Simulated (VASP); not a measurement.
Here is the system:

```xyz
73
Lattice="9.3112 0.0000 0.0000 0.0000 9.3112 0.0000 0.0000 0.0000 8.9060" Properties=species:S:1:pos:R:3 pbc="T T T"
Ti     0.0000     0.0000     0.0000
Ti     2.2912     2.2860     1.5132
Ti     0.0000     0.0000     2.9687
Ti     2.2949     2.2821     4.4322
Ti     0.0000     0.0000     5.9374
Ti     2.3278     2.3278     7.4217
Ti     0.0000     4.6556     0.0000
Ti     2.2822     6.9464     1.4850
Ti     0.0043     4.6163     3.0004
Ti     2.2995     6.9850     4.4556
Ti     9.2891     4.7006     5.9768
Ti     2.3278     6.9834     7.4217
Ti     4.6556     0.0000     0.0000
Ti     6.9834     2.3278     1.4843
Ti     4.6556     0.0000     2.9687
Ti     6.9834     2.3278     4.4530
Ti     4.6556     0.0000     5.9374
Ti     6.9834     2.3278     7.4217
Ti     4.6556     4.6556     0.0000
Ti     6.9834     6.9834     1.4843
Ti     4.6517     4.6762     3.0148
Ti     6.9834     6.9834     4.4530
Ti     4.6130     4.6876     5.9434
Ti     6.9834     6.9834     7.4217
O      1.4200     1.4200     0.0000
O      3.7478     0.9078     1.4843
O      0.9420     3.7568     1.4639
O      3.2357     3.2357     0.0000
O      1.4200     1.4200     2.9687
O      3.7478     0.9078     4.4530
O      0.9126     3.7420     4.4065
O      3.2684     3.2127     2.9355
O      1.4200     1.4200     5.9374
O      3.7478     0.9078     7.4217
O      0.9078     3.7478     7.4217
O      3.2222     3.2290     5.9792
O      1.4200     6.0756     0.0000
O      3.7232     5.5997     1.5028
O      0.9078     8.4034     1.4843
O      3.2357     7.8913     0.0000
O      1.3974     6.1166     2.9607
O      3.7933     5.5925     4.4512
O      0.9078     8.4034     4.4530
O      3.2357     7.8913     2.9687
O      1.4449     6.0858     5.9784
O      3.7478     5.5635     7.4217
O      0.9078     8.4034     7.4217
O      3.2357     7.8913     5.9374
O      6.0756     1.4200     0.0000
O      8.4034     0.9078     1.4843
O      5.5635     3.7478     1.4843
O      7.8913     3.2357     0.0000
O      6.0756     1.4200     2.9687
O      8.4034     0.9078     4.4530
O      5.5635     3.7478     4.4530
O      7.8913     3.2357     2.9687
O      6.0756     1.4200     5.9374
O      8.4034     0.9078     7.4217
O      5.5635     3.7478     7.4217
O      7.8913     3.2357     5.9374
O      6.0756     6.0756     0.0000
O      8.4034     5.5635     1.4843
O      5.5635     8.4034     1.4843
O      7.8913     7.8913     0.0000
O      6.0756     6.0756     2.9687
O      8.4034     5.5635     4.4530
O      5.5635     8.4034     4.4530
O      7.8913     7.8913     2.9687
O      6.0756     6.0756     5.9374
O      8.4034     5.5635     7.4217
O      5.5635     8.4034     7.4217
O      7.8913     7.8913     5.9374
Li     2.3496     4.6637     3.6615
```

These are PBE GGA, VASP's PBE PAW potentials (set 64) (plane waves; VASP 6.6.1) values and carry that method's errors. Numerical set-up: PREC = Normal, LREAL = Auto, ISYM = 0, EDIFF = 1E-5, 400 eV cut-off, 1×1×1 Γ-centred mesh, Gaussian smearing of 0.050 eV, potentials Ti O Li. Starting moments (MAGMOM): 73*0.0137. The cell's moment is fixed (NUPDOWN = 1).

At this cut-off the stress carries a Pulay error, which pulls relaxed volumes low. The supercell is sampled at Γ alone, which is coarse: total energies, pressure and levels can be off, energies of defects by several tenths of an eV.

Question: The ions are relaxed. Predict the relaxed structure.

Answer: 
```xyz
73
Lattice="9.3112 0.0000 0.0000 0.0000 9.3112 0.0000 0.0000 0.0000 8.9060" Properties=species:S:1:pos:R:3 pbc="T T T"
Ti     0.0846     0.0727     8.8959
Ti     2.3751     2.4035     1.5150
Ti     0.0052     9.2806     2.9430
Ti     2.3020     2.1176     4.4750
Ti     9.1918     0.0459     5.9719
Ti     2.4108     2.3284     7.4226
Ti     0.0132     4.5639     0.0083
Ti     2.2818     6.9055     1.5135
Ti     9.0902     4.6843     2.9509
Ti     2.3509     7.1940     4.4750
Ti     0.0908     4.6169     5.9078
Ti     2.2405     6.9874     7.4224
Ti     4.5705     9.2404     8.8975
Ti     6.9337     2.2116     1.4511
Ti     4.6483     0.0290     2.9456
Ti     7.0112     2.3327     4.4836
Ti     4.7705     9.2691     5.9758
Ti     6.9127     2.4303     7.4331
Ti     4.6427     4.7461     0.0051
Ti     7.0314     7.0995     1.4507
Ti     4.8749     4.6294     2.9496
Ti     6.9509     6.9809     4.4846
Ti     4.5623     4.6966     5.9086
Ti     7.0544     6.8793     7.4326
O      1.4206     1.4332     0.0065
O      3.7482     0.9273     1.4800
O      0.9183     3.7772     1.5294
O      3.2346     3.2540     8.9059
O      1.4107     1.4032     2.9340
O      3.7248     0.8649     4.4747
O      0.8982     3.7455     4.4084
O      3.2529     3.2114     3.0092
O      1.3891     1.4166     5.9812
O      3.7528     0.9133     7.4110
O      0.9248     3.7453     7.4231
O      3.2092     3.2423     5.9012
O      1.4171     6.0588     8.9058
O      3.7343     5.5341     1.5304
O      0.9042     8.3852     1.4789
O      3.2319     7.8790     0.0077
O      1.4008     6.1004     3.0092
O      3.7544     5.5677     4.4095
O      0.9272     8.4477     4.4744
O      3.2408     7.9107     2.9346
O      1.4425     6.0702     5.9026
O      3.7270     5.5658     7.4234
O      0.8991     8.3995     7.4099
O      3.2628     7.8958     5.9822
O      6.0674     1.4121     8.8844
O      8.3893     0.8979     1.4934
O      5.5686     3.7221     1.4384
O      7.8985     3.2272     0.0170
O      6.0563     1.4197     2.9887
O      8.3974     0.9216     4.4349
O      5.5821     3.7436     4.4940
O      7.8475     3.2556     2.9516
O      6.0818     1.4116     5.9335
O      8.3917     0.9138     7.4445
O      5.5492     3.7557     7.4188
O      7.9137     3.2316     5.9424
O      6.0656     6.0849     0.0171
O      8.3951     5.5891     1.4376
O      5.5750     8.4140     1.4945
O      7.8968     7.8994     8.8841
O      6.1174     6.0565     2.9518
O      8.3801     5.5676     4.4948
O      5.5650     8.3907     4.4366
O      7.9077     7.8917     2.9889
O      6.0491     6.0811     5.9433
O      8.4148     5.5559     7.4181
O      5.5713     8.3987     7.4452
O      7.8811     7.9011     5.9334
Li     2.3274     4.6559     3.6651
``` The cell ends with 1.00 μB, on the first 30 sites 0.05 0.04 0.06 0.04 0.05 0.05 0.05 0.04 0.04 0.04 0.04 0.05 0.05 0.05 0.06 0.06 0.05 0.05 0.05 0.05 0.04 0.06 0.04 0.05 0.00 0.00 0.00 0.00 0.00 0.00 μB. The electron that Li donates is thus spread over all the Ti sites. Plain PBE favours such delocalised states; a polaron localised on one Ti (Ti³⁺), as found with a U or a hybrid, would distort the lattice differently.

Question: How much energy does the relaxation gain?

Answer: The energy (σ→0) changes by -18.7 meV/atom, in 30 ionic steps. The first 25 are listed:

```
step  E(σ→0) (eV)  max force (eV/Å)  pressure (GPa)  volume (Å³)
----  -----------  ----------------  --------------  -----------
1       -636.0250             3.630           -3.15       772.15
2       -636.2148             2.827           -3.03       772.15
3       -636.9218             0.730           -3.48       772.15
4       -637.0998             0.394           -3.70       772.15
5       -637.1022             0.442           -3.71       772.15
6       -637.1744             0.347           -3.70       772.15
7       -637.1755             0.386           -3.69       772.15
8       -637.2365             0.271           -3.59       772.15
9       -637.2453             0.298           -3.52       772.15
10      -637.2817             0.191           -3.42       772.15
11      -637.2859             0.264           -3.36       772.15
12      -637.3170             0.182           -3.27       772.15
13      -637.3289             0.201           -3.15       772.15
14      -637.3467             0.111           -3.10       772.15
15      -637.3479             0.172           -3.09       772.15
16      -637.3592             0.099           -3.06       772.15
17      -637.3594             0.110           -3.05       772.15
18      -637.3661             0.090           -3.05       772.15
19      -637.3668             0.105           -3.05       772.15
20      -637.3729             0.085           -3.06       772.15
21      -637.3741             0.128           -3.07       772.15
22      -637.3795             0.067           -3.13       772.15
23      -637.3802             0.098           -3.15       772.15
24      -637.3847             0.055           -3.19       772.15
25      -637.3852             0.067           -3.19       772.15
```

The cell is a supercell with a defect, built from TiO2 (rutile): Li_i.
